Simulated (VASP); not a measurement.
# SnSe2: structure and properties in VASP, part 2 of 6

Aim: relax SnSe2, then compute properties on the relaxed cell. The start cell is built, not measured: it takes the structure of COD entry 9009120, SnS2 (space group 164 there), with some of its atoms replaced by other elements, volume scaled by an estimate.

VASP 6.6.1; LDA; plane waves and PAW (Sn_d, Se).

Still holding for the runs below: The bonds form layers, held to each other by dispersion, which LDA lacks; its overbinding stands in for it by accident.

So far, gap on the k-mesh (eV): step 2 (rough relaxation of the start cell) 0.404.

## 3. Relaxing cell and atoms (LDA)

Properties are meant for the cell that this level of theory prefers, so cell and atoms are relaxed first (ISIF = 3) until forces and stress are small; EDIFFG sets the threshold.

The input, INCAR:

```
SYSTEM = SnSe2
PREC = Accurate
ENCUT = 400
EDIFF = 1E-06
NELM = 100
ISMEAR = -1
SIGMA = 0.05
LREAL = .FALSE.
ALGO = Normal
GGA = CA
NBANDS = 19
LORBIT = 11
LWAVE = .FALSE.
LCHARG = .FALSE.
IBRION = 2
NSW = 60
ISIF = 3
EDIFFG = -0.01
```

The input, POSCAR:

```
SnSe2
1.0
    3.8047695997      0.0000000000      0.0000000000
   -1.9023847999      3.2950275386      0.0000000000
    0.0000000000      0.0000000000      5.9598504744
Sn Se
1 2
Direct
    0.0000000000      0.0000000000      0.0000000000
    0.3333333300      0.6666666700      0.2636671560
    0.6666666700      0.3333333300      0.7363328440
```

The input, KPOINTS:

```
Automatic mesh
0
Gamma
7 7 4
0 0 0
```

PAW data sets: Sn_d and Se (LDA family, release 64).

Command:

```console
$ mpirun -np 1 vasp_std
```

Log:

```text
[... set-up lines as in an earlier step ...]
 entering main loop
       N       E                     dE             d eps       ncg     rms          rms(c)
DAV:   1     0.180693845337E+03    0.18069E+03   -0.10601E+04  1076   0.130E+03
DAV:   2     0.589733881624E+01   -0.17480E+03   -0.16857E+03  1168   0.347E+02
DAV:   3    -0.134360864294E+02   -0.19333E+02   -0.18864E+02  1316   0.107E+02
DAV:   4    -0.140650020829E+02   -0.62892E+00   -0.62750E+00  1309   0.204E+01
DAV:   5    -0.140797761215E+02   -0.14774E-01   -0.14773E-01  1417   0.317E+00    0.528E+00
DAV:   6    -0.138224332263E+02    0.25734E+00   -0.50054E-01  1574   0.756E+00    0.336E+00
DAV:   7    -0.137910151656E+02    0.31418E-01   -0.14189E-01  1223   0.235E+00    0.961E-01
DAV:   8    -0.137878135273E+02    0.32016E-02   -0.10027E-02  1354   0.982E-01    0.266E-01
DAV:   9    -0.137875779783E+02    0.23555E-03   -0.11367E-03  1185   0.240E-01    0.795E-02
DAV:  10    -0.137875766306E+02    0.13477E-05   -0.89318E-05  1210   0.630E-02    0.290E-02
DAV:  11    -0.137875784846E+02   -0.18540E-05   -0.10439E-05  1154   0.194E-02    0.453E-03
DAV:  12    -0.137875782030E+02    0.28165E-06   -0.84266E-07   691   0.655E-03
   1 F= -.13787578E+02 E0= -.13787384E+02  d E =-.137876E+02
 curvature:   0.00 expect dE= 0.000E+00 dE for cont linesearch  0.000E+00
 trial: gam= 0.00000 g(F)=  0.528E-03 g(S)=  0.660E-04 ort = 0.000E+00 (trialstep = 0.100E+01)
 search vector abs. value=  0.594E-03
 bond charge predicted
       N       E                     dE             d eps       ncg     rms          rms(c)
DAV:   1    -0.137882224107E+02   -0.64393E-03   -0.24935E-02  1151   0.122E+00    0.941E-02
DAV:   2    -0.137881049770E+02    0.11743E-03   -0.13841E-03  1211   0.318E-01    0.457E-02
DAV:   3    -0.137880495418E+02    0.55435E-04   -0.12258E-04  1333   0.145E-01    0.182E-02
DAV:   4    -0.137880428603E+02    0.66814E-05   -0.14374E-05  1574   0.460E-02    0.628E-03
DAV:   5    -0.137880423242E+02    0.53613E-06   -0.10112E-06   637   0.114E-02
   2 F= -.13788042E+02 E0= -.13787845E+02  d E =-.464121E-03
[... from here on, the cycles between the ionic steps are left out ...]
   3 F= -.13788230E+02 E0= -.13788029E+02  d E =-.652079E-03
   4 F= -.13788539E+02 E0= -.13788331E+02  d E =-.309154E-03
   5 F= -.13788567E+02 E0= -.13788354E+02  d E =-.336426E-03
   6 F= -.13788743E+02 E0= -.13788518E+02  d E =-.176547E-03
   7 F= -.13789142E+02 E0= -.13788872E+02  d E =-.575165E-03
   8 F= -.13789311E+02 E0= -.13788924E+02  d E =-.743845E-03
   9 F= -.13789420E+02 E0= -.13789005E+02  d E =-.109781E-03
  10 F= -.13789475E+02 E0= -.13789070E+02  d E =-.164278E-03
  11 F= -.13789475E+02 E0= -.13789070E+02  d E =-.164437E-03
  12 F= -.13789432E+02 E0= -.13789037E+02  d E =-.121920E-03
  13 F= -.13789474E+02 E0= -.13789071E+02  d E =-.163210E-03
  14 F= -.13789474E+02 E0= -.13789071E+02  d E =-.163787E-03
  15 F= -.13789475E+02 E0= -.13789071E+02  d E =-.164280E-03
 curvature:  -0.02 expect dE=-0.131E-05 dE for cont linesearch -0.185E-06
 ZBRENT: accuracy reached
 trial: gam=-0.03690 g(F)=  0.310E-04 g(S)=  0.280E-04 ort = 0.657E-04 (trialstep = 0.914E+00)
 search vector abs. value=  0.548E-04
 bond charge predicted
       N       E                     dE             d eps       ncg     rms          rms(c)
DAV:   1    -0.137895631946E+02   -0.87612E-04   -0.23344E-03  1201   0.441E-01    0.409E-02
DAV:   2    -0.137895233272E+02    0.39867E-04   -0.13220E-04  1295   0.126E-01    0.218E-02
DAV:   3    -0.137895099427E+02    0.13384E-04   -0.33429E-05  1372   0.781E-02    0.687E-03
DAV:   4    -0.137895092198E+02    0.72290E-06   -0.29774E-06   865   0.152E-02
  16 F= -.13789509E+02 E0= -.13789102E+02  d E =-.343858E-04
 trial-energy change:   -0.000034  1 .order   -0.000037   -0.000052   -0.000022
 step:   1.5939(harm=  1.5939)  dis= 0.00142  next Energy=   -13.789520 (dE=-0.451E-04)
 reached required accuracy - stopping structural energy minimisation
```

It took 2.1 min on 1 MPI rank of Intel Xeon Platinum 8375C at 2.90GHz (Ice Lake), shared host; peak memory 0.17 GiB.

OUTCAR, selected parts (step 3):

```text
  LATTYP: Found a hexagonal cell.
 ALAT       =     3.8047695997
 C/A-ratio  =     1.5664156050

The static configuration has the point symmetry D_3d.

 Found     28 irreducible k-points:

   k-points           NKPTS =     28   k-points in BZ     NKDIM =     28   number of bands    NBANDS=     19

   dimension x,y,z NGX =    28 NGY =   28 NGZ =   40
   dimension x,y,z NGXF=    56 NGYF=   56 NGZF=   80

   ENCUT  =  400.0 eV  29.40 Ry    5.42 a.u.   6.20  6.20  9.72*2*pi/ulx,y,z

   NELECT =      26.0000    total number of electrons

 E-fermi :   5.0627

 k-point     1 :       0.0000    0.0000    0.0000
  band No.  band energies     occupation
    ...
      9       4.0589      2.00000
     10       4.0589      2.00000
     11       4.2113      2.00000
     12       4.2113      2.00000
     13       4.8045      1.98861
     14       5.4525      0.00082
     15       7.6105      0.00000
     16       9.2722      0.00000
     17       9.2722      0.00000
     18      12.9506      0.00000
    ...

 k-point     2 :       0.1429   -0.0000    0.0000
  band No.  band energies     occupation
    ...
      9       2.2200      2.00000
     10       3.2391      2.00000
     11       3.2942      2.00000
     12       4.5908      1.99984
     13       4.8805      1.94899
     14       6.7492      0.00000
     15       8.2699      0.00000
     16       9.0273      0.00000
     17       9.5302      0.00000
     18      11.9528      0.00000
    ...

  Total        0.0022334      0.0022334     -0.0165958     -0.0000000      0.0000000     -0.0000000
  in kB        0.0486266      0.0486266     -0.3613262     -0.0000000      0.0000000     -0.0000000
  external PRESSURE =      -0.0880243 kB  Pullay stress =       0.0000000 kB

  energy-cutoff  :      400.00
  volume of cell :       73.59
      direct lattice vectors                 reciprocal lattice vectors
     3.805266657 -0.000000000  0.000000000     0.262793673  0.151723979 -0.000000000
    -1.902633328  3.295458003 -0.000000000     0.000000000  0.303447958  0.000000000
     0.000000000 -0.000000000  5.868258188    -0.000000000 -0.000000000  0.170408317

 POSITION                                       TOTAL-FORCE (eV/Angst)
 -----------------------------------------------------------------------------------
      0.00000     -0.00000      5.86826        -0.000000     -0.000000      0.000000
     -0.00000      2.19697      1.57828        -0.000000      0.000000     -0.009829
      1.90263      1.09849      4.28998         0.000000     -0.000000      0.009829
 -----------------------------------------------------------------------------------
    total drift:                               -0.000000     -0.000000     -0.000000

  FREE ENERGIE OF THE ION-ELECTRON SYSTEM (eV)
  ---------------------------------------------------
  free  energy   TOTEN  =       -13.7895092198 eV

  energy  without entropy=      -13.7886951875  energy(sigma->0) =      -13.78910220

 total charge
# of ion       s       p       d       tot
------------------------------------------
    1        1.084   1.053  10.099  12.236
    2        1.493   2.298   0.030   3.821
    3        1.493   2.298   0.030   3.821
--------------------------------------------------
tot          4.069   5.650  10.160  19.879

[... 2 parts as in an earlier step ...]

[... 7 further parts left out ...]
```

Relaxation path:

| step | energy less that of the first step (eV) | largest force (eV/Å) | pressure (GPa) | volume (Å³) |
| --- | --- | --- | --- | --- |
| 1 | 0.0000 | 0.0740 | -0.04 | 74.72 |
| 2 | -0.0005 | 0.0416 | -0.10 | 74.65 |
| 3 | -0.0007 | 0.0089 | -0.16 | 74.58 |
| 4 | -0.0010 | 0.0252 | 0.04 | 74.26 |
| 5 | -0.0010 | 0.0340 | 0.17 | 74.10 |
| 6 | -0.0012 | 0.0307 | 0.19 | 74.02 |
| 7 | -0.0016 | 0.0214 | 0.19 | 73.80 |
| 8 | -0.0017 | 0.0038 | 0.22 | 73.36 |
| 9 | -0.0018 | 0.0314 | -0.13 | 73.69 |
| 10 | -0.0019 | 0.0188 | -0.01 | 73.57 |
| 11 | -0.0019 | 0.0182 | -0.03 | 73.56 |
| 12 | -0.0019 | 0.0072 | 0.12 | 73.46 |
| 13 | -0.0019 | 0.0170 | 0.00 | 73.55 |
| 14 | -0.0019 | 0.0173 | 0.03 | 73.55 |
| 15 | -0.0019 | 0.0179 | 0.03 | 73.56 |
| 16 | -0.0019 | 0.0098 | -0.01 | 73.59 |

| conventional cell, symmetrised | before | after | change |
| --- | --- | --- | --- |
| a (Å) | 3.805 | 3.805 | +0.0 % |
| b (Å) | 3.805 | 3.805 | +0.0 % |
| c (Å) | 5.960 | 5.868 | -1.5 % |
| volume (Å³/atom) | 24.91 | 24.53 | -1.5 % |

The atoms that moved most (Å, as changes of fractional coordinates times the final cell):

```
atom     dx     dy      dz  length
 Se2  0.000  0.000   0.031   0.031
 Se3  0.000  0.000  -0.031   0.031
```

Final coordinates:

```xyz
3
Lattice="3.8053 0.0000 0.0000 -1.9026 3.2955 0.0000 0.0000 0.0000 5.8683" Properties=species:S:1:pos:R:3 pbc="T T T"
Sn    0.0000    0.0000    0.0000
Se    0.0000    2.1970    1.5783
Se    1.9026    1.0985    4.2900
```

Numbers from this step:

```
irreducible k-points            : 28
free energy (TOTEN)             : -13.79 eV
energy at zero smearing         : -13.79 eV
Fermi energy                    : 5.063 eV
pressure                        : -0.008802 GPa
valence top at k                : 0.1429, 0, 0
conduction bottom at k          : 0, 0.4286, 0.25
SCF cycles over all ionic steps : 84
gap on the k-mesh               : 0.3610 eV
least direct gap on the k-mesh  : 0.6480 eV
```

It ends with a largest force of 0.010 eV/Å and a pressure of -0.01 GPa.

## 4. Second relaxation

A relaxation keeps the plane waves of the cell it began with, so it is repeated from the new cell, on a basis made for it.

INCAR is that of step 3.

The input, POSCAR:

```
SnSe2
1.0
    3.8052666565      0.0000000000      0.0000000000
   -1.9026333283      3.2954580026      0.0000000000
    0.0000000000      0.0000000000      5.8682581879
Sn Se
1 2
Direct
    0.0000000000      0.0000000000      0.0000000000
    0.3333333300      0.6666666700      0.2689524411
    0.6666666700      0.3333333300      0.7310475589
```

KPOINTS is that of step 3.

Command:

```console
$ mpirun -np 1 vasp_std
```

Log:

```text
[... set-up lines as in an earlier step ...]
 entering main loop
       N       E                     dE             d eps       ncg     rms          rms(c)
DAV:   1     0.178986207060E+03    0.17899E+03   -0.10676E+04  1103   0.132E+03
DAV:   2     0.552260315412E+01   -0.17346E+03   -0.16791E+03  1149   0.343E+02
DAV:   3    -0.134627822356E+02   -0.18985E+02   -0.18485E+02  1306   0.108E+02
DAV:   4    -0.140599579422E+02   -0.59718E+00   -0.59608E+00  1216   0.203E+01
DAV:   5    -0.140749407569E+02   -0.14983E-01   -0.14982E-01  1477   0.327E+00    0.529E+00
DAV:   6    -0.138229120623E+02    0.25203E+00   -0.49440E-01  1567   0.750E+00    0.337E+00
DAV:   7    -0.137924562801E+02    0.30456E-01   -0.13703E-01  1232   0.229E+00    0.975E-01
DAV:   8    -0.137893339784E+02    0.31223E-02   -0.95661E-03  1328   0.952E-01    0.263E-01
DAV:   9    -0.137891020543E+02    0.23192E-03   -0.11093E-03  1186   0.235E-01    0.785E-02
DAV:  10    -0.137891009164E+02    0.11378E-05   -0.89965E-05  1211   0.622E-02    0.283E-02
DAV:  11    -0.137891026019E+02   -0.16855E-05   -0.10295E-05  1167   0.193E-02    0.458E-03
DAV:  12    -0.137891023556E+02    0.24634E-06   -0.80407E-07   667   0.638E-03
   1 F= -.13789102E+02 E0= -.13788695E+02  d E =-.137891E+02
 curvature:   0.00 expect dE= 0.000E+00 dE for cont linesearch  0.000E+00
 trial: gam= 0.00000 g(F)=  0.975E-05 g(S)=  0.314E-05 ort = 0.000E+00 (trialstep = 0.100E+01)
 search vector abs. value=  0.129E-04
 bond charge predicted
       N       E                     dE             d eps       ncg     rms          rms(c)
DAV:   1    -0.137891186414E+02   -0.16039E-04   -0.53925E-04  1151   0.182E-01    0.167E-02
DAV:   2    -0.137891130958E+02    0.55456E-05   -0.29752E-05  1231   0.514E-02    0.885E-03
DAV:   3    -0.137891110653E+02    0.20305E-05   -0.47976E-06  1115   0.279E-02    0.320E-03
DAV:   4    -0.137891108582E+02    0.20708E-06   -0.27789E-07   583   0.752E-03
   2 F= -.13789111E+02 E0= -.13788703E+02  d E =-.850264E-05
 trial-energy change:   -0.000009  1 .order   -0.000009   -0.000013   -0.000005
 step:   1.6813(harm=  1.6813)  dis= 0.00082  next Energy=   -13.789113 (dE=-0.108E-04)
 reached required accuracy - stopping structural energy minimisation
```

The job ended after 25 s (1 MPI rank; peak memory 0.16 GiB).

Parts of OUTCAR (step 4):

```text
  LATTYP: Found a hexagonal cell.
 ALAT       =     3.8052666565
 C/A-ratio  =     1.5421411211

The static configuration has the point symmetry D_3d.

 Found     28 irreducible k-points:

   ENCUT  =  400.0 eV  29.40 Ry    5.42 a.u.   6.21  6.21  9.57*2*pi/ulx,y,z

   NELECT =      26.0000    total number of electrons

 E-fermi :   5.0618

 k-point     1 :       0.0000    0.0000    0.0000
  band No.  band energies     occupation
    ...
      9       4.0549      2.00000
     10       4.0549      2.00000
     11       4.2081      2.00000
     12       4.2081      2.00000
     13       4.8051      1.98828
     14       5.4498      0.00085
     15       7.6056      0.00000
     16       9.2689      0.00000
     17       9.2689      0.00000
     18      12.9517      0.00000
    ...

 k-point     2 :       0.1429    0.0000    0.0000
  band No.  band energies     occupation
    ...
      9       2.2168      2.00000
     10       3.2370      2.00000
     11       3.2904      2.00000
     12       4.5877      1.99985
     13       4.8798      1.94884
     14       6.7467      0.00000
     15       8.2661      0.00000
     16       9.0247      0.00000
     17       9.5276      0.00000
     18      11.9510      0.00000
    ...

  Total        0.0008823      0.0008823     -0.0044444     -0.0000000     -0.0000000     -0.0000000
  in kB        0.0192076      0.0192076     -0.0967503     -0.0000000     -0.0000000     -0.0000000
  external PRESSURE =      -0.0194450 kB  Pullay stress =       0.0000000 kB

  energy-cutoff  :      400.00
  volume of cell :       73.60
      direct lattice vectors                 reciprocal lattice vectors
     3.805768212 -0.000000000  0.000000000     0.262759040  0.151703983 -0.000000000
    -1.902884106  3.295892363 -0.000000000     0.000000000  0.303407967 -0.000000000
     0.000000000  0.000000000  5.867520347    -0.000000000 -0.000000000  0.170429746

 POSITION                                       TOTAL-FORCE (eV/Angst)
 -----------------------------------------------------------------------------------
      3.80577     -0.00000      0.00000        -0.000000      0.000000      0.000000
     -0.00000      2.19726      1.57760        -0.000000     -0.000000     -0.004571
      1.90288      1.09863      4.28992         0.000000      0.000000      0.004571
 -----------------------------------------------------------------------------------
    total drift:                                0.000000      0.000000     -0.000000

  FREE ENERGIE OF THE ION-ELECTRON SYSTEM (eV)
  ---------------------------------------------------
  free  energy   TOTEN  =       -13.7891108582 eV

  energy  without entropy=      -13.7882953458  energy(sigma->0) =      -13.78870310

 total charge
# of ion       s       p       d       tot
------------------------------------------
    1        1.084   1.054  10.099  12.236
    2        1.493   2.298   0.030   3.821
    3        1.493   2.298   0.030   3.821
--------------------------------------------------
tot          4.069   5.650  10.160  19.879

[... 4 parts as in an earlier step ...]

[... 7 further parts left out ...]
```

Little changed from the start: no atom moved by 0.005 Å and no cell edge by 0.1 %.

This step gave:

* Fermi energy: 5.062 eV
* pressure: -0.001945 GPa
* SCF cycles over all ionic steps: 16
* gap on the k-mesh: 0.3607 eV
* least direct gap on the k-mesh: 0.6447 eV

It ends with a largest force of 0.005 eV/Å and a pressure of 0.00 GPa. The volume moved by only 0.01 %, so the volume is settled.

(Continued in part 3 of 6.)

[Lines on the potential files, build, host, timing and source positions are cut from VASP's logs without a mark.]

[Logs are printed without paths, hosts, clocks, repeated set-up lines and the standing remarks that a program may print on its own settings, such as how far it seeks lower states.]

[Hosts, paths, dates, database ids (printed as entryN), source tags and the programs' standing remarks are cut or masked in the printed files.]

[A measured line is paired with the nearest computed mode of its activity, which favours agreement.]

[In band tables of VASP the shares of atoms and orbitals are scaled to a sum of 1 inside the atoms' spheres.]
